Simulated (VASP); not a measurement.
```yaml
crystal:
  lattice:
    - [0.00000, 2.31000, 2.31000]
    - [2.31000, 0.00000, 2.31000]
    - [2.31000, 2.31000, 0.00000]
  atoms:
    - { symbol: Li, position: [0.25000, 0.25000, 0.25000] }
    - { symbol: Li, position: [0.75000, 0.75000, 0.75000] }
    - { symbol: O, position: [0.04329, 0.95671, 0.04329] }
```

Level of theory: PBE GGA, VASP's PBE PAW potentials (set 64) (plane waves; VASP). Numerical set-up: 600 eV cut-off, 8×8×8 Γ-centred mesh, Gaussian smearing of 0.050 eV, potentials Li_sv O.

Problem. Which forces act on the atoms, in eV/Å?

Solution. 
| atom | Fx | Fy | Fz |
|---|---|---|---|
| Li1 | 0.000 | 0.507 | 0.000 |
| Li2 | 0.000 | 0.507 | 0.000 |
| O3 | 0.000 | -1.014 | 0.000 |

Problem. Give the stress tensor in GPa (positive for a compressed cell).

Solution. 
```
2.70  0.00  0.00
0.00  0.96  0.00
0.00  0.00  2.70
```
The pressure is its mean diagonal, 2.12 GPa.

The compound is Li2O in the antifluorite structure. This cell was strained or had an atom moved on purpose.
